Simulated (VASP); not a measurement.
# Sb2Au (Fm-3m) in VASP: single point with r2SCAN

Aim: the single point of Sb2Au with r2SCAN.

Everything below comes from runs of VASP 6.6.1. Logs are shortened: lines on timing, memory, paths and dates and some standing lists are left out, and cuts for length are marked.

### 1 The cell of the first run

The structure is cubic, space group Fm-3m (No. 225). The conventional cell has a = 6.887 Å, b = 6.887 Å, c = 6.887 Å, α = 90.00°, β = 90.00°, γ = 90.00°. Au (site symmetry m-3m) has 8 Sb at 2.98 Å within 3.9 Å. Within 3.9 Å of Sb (site symmetry -43m) lie 4 Au at 2.98 Å and 6 Sb at 3.44 Å.

### 2 Single point, r2SCAN

Contents of POSCAR:

```
Sb2Au
1.0
    0.0000000000      3.4434168491      3.4434168491
    3.4434168491      0.0000000000      3.4434168491
    3.4434168491      3.4434168491      0.0000000000
Au Sb
1 2
Direct
    0.0000000000      0.0000000000      0.0000000000
    0.2500000000      0.2500000000      0.2500000000
    0.7500000000      0.7500000000      0.7500000000
```

Contents of INCAR.step1:

```
PREC = Accurate
ENCUT = 550
ISMEAR = -1
SIGMA = 0.05
LREAL = False
LASPH = True
NELM = 120
NBANDS = 18
GGA = PE
ALGO = Normal
EDIFF = 1E-5
LWAVE = True
LCHARG = False
GGA_COMPAT = False
```

Contents of INCAR.step2:

```
PREC = Accurate
ENCUT = 550
EDIFF = 1E-6
ISMEAR = -1
SIGMA = 0.05
LREAL = False
LASPH = True
NELM = 120
ALGO = Normal
ISIF = 2
LWAVE = False
LCHARG = False
METAGGA = R2SCAN
LMIXTAU = True
NBANDS = 18
ISTART = 1
GGA_COMPAT = False
```

Contents of KPOINTS:

```
Automatic mesh
0
Gamma
  6 6 6
```

Potentials or basis: VASP PAW PBE potentials, release 64 (Au, Sb).

The run is started by

```sh
> cat potpaw_PBE.64/Au/POTCAR potpaw_PBE.64/Sb/POTCAR > POTCAR
> cp INCAR.step1 INCAR
> mpirun -np 1 vasp_std > vasp.out
> cp INCAR.step2 INCAR
> mpirun -np 1 vasp_std > vasp.out
```

OUTCAR:

```text
PREC = Accurate
   ENCUT = 550
   EDIFF = 1E-6
   ISMEAR = -1
   LREAL = False
   LASPH = True
   NELM = 120
   ISIF = 2
   METAGGA = R2SCAN
   ISTART = 1

 ion  position               nearest neighbor table
   1  0.000  0.000  0.000-   3 2.98   3 2.98   3 2.98   2 2.98   3 2.98   2 2.98   2 2.98   2 2.98

   2  0.250  0.250  0.250-   1 2.98   1 2.98   1 2.98   1 2.98   3 3.44   3 3.44   3 3.44   3 3.44
                             3 3.44   3 3.44
   3  0.750  0.750  0.750-   1 2.98   1 2.98   1 2.98   1 2.98   2 3.44   2 3.44   2 3.44   2 3.44
                             2 3.44   2 3.44

  LATTYP: Found a face centered cubic cell.
 ALAT       =     6.8868336982

  Lattice vectors:

 A1 = (   0.0000000000,   3.4434168491,   3.4434168491)
 A2 = (   3.4434168491,   0.0000000000,   3.4434168491)
 A3 = (   3.4434168491,   3.4434168491,   0.0000000000)

Analysis of symmetry for initial positions (statically):
=====================================================================
 Subroutine PRICEL returns:
 Original cell was already a primitive cell.

 Routine SETGRP: Setting up the symmetry group for a
 face centered cubic supercell.

 Subroutine GETGRP returns: Found 48 space group operations
 (whereof 48 operations were pure point group operations)
 out of a pool of 48 trial point group operations.

The static configuration has the point symmetry O_h .

Analysis of symmetry for dynamics (positions and initial velocities):
=====================================================================
 Subroutine PRICEL returns:
 Original cell was already a primitive cell.

 Routine SETGRP: Setting up the symmetry group for a
 face centered cubic supercell.

 Subroutine GETGRP returns: Found 48 space group operations
 (whereof 48 operations were pure point group operations)
 out of a pool of 48 trial point group operations.

The dynamic configuration has the point symmetry O_h .

 Subroutine INISYM returns: Found 48 space group operations
 (whereof 48 operations are pure point group operations),
 and found     1 'primitive' translations

----------------------------------------------------------------------------------------

                                     Primitive cell

  volume of cell :      81.6580

  direct lattice vectors                    reciprocal lattice vectors
     0.000000000  3.443416849  3.443416849    -0.145204610  0.145204610  0.145204610
     3.443416849  0.000000000  3.443416849     0.145204610 -0.145204610  0.145204610
     3.443416849  3.443416849  0.000000000     0.145204610  0.145204610 -0.145204610

  length of vectors
     4.869726809  4.869726809  4.869726809     0.251501762  0.251501762  0.251501762

  position of ions in fractional coordinates (direct lattice)
     0.000000000  0.000000000  0.000000000
     0.250000000  0.250000000  0.250000000
     0.750000000  0.750000000  0.750000000

  ion indices of the primitive-cell ions
   primitive index   ion index
                 1           1
                 2           2
                 3           3

----------------------------------------------------------------------------------------

 KPOINTS: Automatic mesh

Automatic generation of k-mesh.
 Grid dimensions read from file:
 generate k-points for:    6    6    6

 Generating k-lattice:

  Cartesian coordinates                     Fractional coordinates (reciprocal lattice)
    -0.024200768  0.024200768  0.024200768     0.166666667  0.000000000  0.000000000
     0.024200768 -0.024200768  0.024200768     0.000000000  0.166666667  0.000000000
     0.024200768  0.024200768 -0.024200768     0.000000000  0.000000000  0.166666667

  Length of vectors
     0.041916960  0.041916960  0.041916960

  Shift w.r.t. Gamma in fractional coordinates (k-lattice)
     0.000000000  0.000000000  0.000000000

 Subroutine IBZKPT returns following result:
 ===========================================

 Found     16 irreducible k-points:

 Following reciprocal coordinates:
            Coordinates               Weight
  0.000000  0.000000  0.000000      1.000000
  0.166667  0.000000  0.000000      8.000000
  0.333333  0.000000  0.000000      8.000000
  0.500000  0.000000  0.000000      4.000000
  0.166667  0.166667  0.000000      6.000000
  0.333333  0.166667  0.000000     24.000000
[... 8 lines left out ...]
 -0.333333  0.333333  0.166667     24.000000
 -0.333333  0.500000  0.166667     12.000000
   k-points           NKPTS =     16   k-points in BZ     NKDIM =     16   number of bands    NBANDS=     18
   number of dos      NEDOS =    301   number of ions     NIONS =      3
   total plane-waves  NPLWV =  64000
   dimension x,y,z NGX =    40 NGY =   40 NGZ =   40
   dimension x,y,z NGXF=    80 NGYF=   80 NGZF=   80
   ions per type =               1   2
   NGX,Y,Z   is equivalent  to a cutoff of  13.66, 13.66, 13.66 a.u.
   NGXF,Y,Z  is equivalent  to a cutoff of  27.31, 27.31, 27.31 a.u.
 SYSTEM =  unknown system
   PREC   = accura    normal or accurate (medium, high low for compatibility)
   ISTART =      1    job   : 0-new  1-cont  2-samecut
   ICHARG =      0    charge: 1-file 2-atom 10-const
   ISPIN  =      1    spin polarized calculation?
   LNONCOLLINEAR =      F non collinear calculations
   LSORBIT =      F    spin-orbit coupling
   LASPH  =      T    aspherical Exc in radial PAW
   ENCUT  =  550.0 eV  40.42 Ry    6.36 a.u.   9.31  9.31  9.31*2*pi/ulx,y,z
   NELM   =    120;   NELMIN=  2; NELMDL=  0     # of ELM steps
   EDIFF  = 0.1E-05   stopping-criterion for ELM
   LREAL  =      F    real-space projection
   EDIFFG = 0.1E-04   stopping-criterion for IOM
   NSW    =      0    number of steps for IOM
   IBRION =     -1    ionic relax: 0-MD 1-quasi-New 2-CG
   NFREE  =      0    steps in history (QN), initial steepest desc. (CG)
   ISIF   =      2    stress and relaxation
   ISYM   =      2    0-nonsym 1-usesym 2-fastsym
   POTIM  = 0.5000    time-step for ionic-motion
   TEBEG  =    0.0;   TEEND  =   0.0 temperature during run
   PSTRESS=    0.0 pullay stress
   NELECT =      21.0000    total number of electrons
   NUPDOWN=      -1.0000    fix difference up-down
   EMIN   =  10.00;   EMAX   =-10.00  energy-range for DOS
   EFERMI =   0.00;   METHOD = LEGACY
   ISMEAR =    -1;   SIGMA  =   0.05  broadening in eV -4-tet -1-fermi 0-gaus
   EFERMI_NEDOS =   21; number of points for ismear=-14 and -15
   IALGO  =     38    algorithm
   IMIX   =      4    mixing-type and parameters
     AMIX     =   0.40;   BMIX     =  1.00
     AMIX_MAG =   1.60;   BMIX_MAG =  1.00
  volume/ion in A,a.u.               =      27.22       183.69
  Fermi-wavevector in a.u.,A,eV,Ry     =   1.041074  1.967345 14.746476  1.083835
  Thomas-Fermi vector in A             =   2.175679
   LORBIT       =      0    0 simple, 1 ext, 2 COOP (PROOUT), +10 PAW based schemes
   METAGGA = R2SCAN    functional components
   LHFCALC =     F    Hartree Fock is set to
   AEXX    =    0.0000 exact exchange contribution
   IVDW    =     0    specifies the selected vdW correction
   LEPSILON=     F    determine dielectric tensor
   LRPA    =     F    only Hartree local field effects (RPA)
 non-spin polarized calculation
  energy-cutoff  :      550.00
  volume of cell :       81.66
 maximum number of plane-waves:      2421
 NGX is ok and might be reduce to    40
   NGX = 19   NGY = 19   NGZ = 19

 number of electron      21.0000001 magnetization

 Free energy of the ion-electron system (eV)
  ---------------------------------------------------
  ext. energy  EPLUGINS =         0.00000000
  ---------------------------------------------------
  free energy    TOTEN  =      -101.53619142 eV

  energy without entropy =     -101.52468985  energy(sigma->0) =     -101.53044064

 E-fermi :   7.3627     XC(G=0): -10.5909

 val. band max:        7.2987339703   @ k =   0.1667   0.0000   0.0000
 cond. band min:       7.3685758834   @ k =  -0.1667   0.1667   0.0000
 fundamental gap:      0.0698419131
 Fermi energy:         7.3626813891

 k-point     1 :       0.0000    0.0000    0.0000
  band No.  band energies     occupation
      1      -5.3855      2.00000
      2       0.1852      2.00000
      3       1.0684      2.00000
      4       1.0684      2.00000
      5       1.0684      2.00000
      6       2.2563      2.00000
[... 10 lines left out ...]
     17      10.3572      0.00000
     18      13.6272      0.00000

 k-point     2 :       0.1667    0.0000    0.0000
  band No.  band energies     occupation
      1      -5.1269      2.00000
      2      -0.8192      2.00000
      3       1.1640      2.00000
      4       1.1640      2.00000
      5       2.1008      2.00000
      6       2.2303      2.00000
[... 10 lines left out ...]
     17      12.0584      0.00000
     18      14.7886      0.00000

 k-point     3 :       0.3333    0.0000    0.0000
  band No.  band energies     occupation
      1      -4.3970      2.00000
      2      -2.0299      2.00000
      3       1.3494      2.00000
      4       1.3494      2.00000
      5       2.2337      2.00000
      6       2.2337      2.00000
[... 10 lines left out ...]
     17      14.9416      0.00000
     18      16.6301      0.00000

 k-point     4 :       0.5000    0.0000    0.0000
  band No.  band energies     occupation
      1      -3.5577      2.00000
      2      -2.9883      2.00000
      3       1.4266      2.00000
      4       1.4266      2.00000
      5       1.9467      2.00000
      6       2.2888      2.00000
[... 207 lines left out ...]
      4       1.5821      2.00000
      5       1.6358      2.00000
      6       2.1691      2.00000
[... 10 lines left out ...]
     17      14.5696      0.00000
     18      15.4361      0.00000

 k-point    15 :      -0.3333    0.3333    0.1667
  band No.  band energies     occupation
      1      -3.0682      2.00000
      2      -2.8822      2.00000
      3       1.0028      2.00000
      4       1.3610      2.00000
      5       1.7658      2.00000
      6       2.2063      2.00000
[... 10 lines left out ...]
     17      15.1994      0.00000
     18      15.8267      0.00000

 k-point    16 :      -0.3333    0.5000    0.1667
  band No.  band energies     occupation
      1      -3.0911      2.00000
      2      -2.5653      2.00000
      3       0.3838      2.00000
      4       1.6100      2.00000
      5       1.9700      2.00000
      6       2.0590      2.00000
[... 10 lines left out ...]
     17      15.3838      0.00000
     18      16.9125      0.00000

------------------------ aborting loop because EDIFF is reached ----------------------------------------

  FORCE on cell =-STRESS in cart. coord.  units (eV):
  Direction    XX          YY          ZZ          XY          YZ          ZX
  --------------------------------------------------------------------------------------
  -------------------------------------------------------------------------------------
  Total       -0.8167394     -0.8167394     -0.8167394      0.0000000      0.0000000     -0.0000000
  in kB      -16.0248986    -16.0248986    -16.0248986      0.0000000      0.0000000     -0.0000000
  external PRESSURE =     -16.0248986 kB  Pullay stress =       0.0000000 kB

 VOLUME and BASIS-vectors are now :
 -----------------------------------------------------------------------------
  energy-cutoff  :      550.00
  volume of cell :       81.66
      direct lattice vectors                 reciprocal lattice vectors
     0.000000000  3.443416849  3.443416849    -0.145204610  0.145204610  0.145204610
     3.443416849  0.000000000  3.443416849     0.145204610 -0.145204610  0.145204610
     3.443416849  3.443416849  0.000000000     0.145204610  0.145204610 -0.145204610

 POSITION                                       TOTAL-FORCE (eV/Angst)
 -----------------------------------------------------------------------------------
      0.00000      0.00000      0.00000        -0.000000      0.000000     -0.000000
      1.72171      1.72171      1.72171        -0.000000     -0.000000     -0.000000
      5.16513      5.16513      5.16513         0.000000     -0.000000      0.000000
 -----------------------------------------------------------------------------------
    total drift:                               -0.000000      0.000000      0.000000

  FREE ENERGIE OF THE ION-ELECTRON SYSTEM (eV)
  ---------------------------------------------------
  free  energy   TOTEN  =      -101.5361914211 eV

  energy  without entropy=     -101.5246898542  energy(sigma->0) =     -101.53044064
```

Wall time 2 min (1 thread of Intel Xeon 8481C, shared host); peak memory 0.26 GiB.

What came out:

- Free energy: -101.5362 eV
- Pressure: -1.6 GPa
- Band gap on the k mesh: zero (an odd number of electrons rules out a gap without spin polarisation)

Caveat: the PAW data sets were made with another functional, which shifts forces and pressure a little; spin-orbit coupling is left out, which moves the levels of the heavy elements; an odd number of electrons without spin polarisation forces a metal; a magnetic or distorted state may lie lower.

The gap in the log of VASP goes by the Fermi energy; the results here count the filled bands.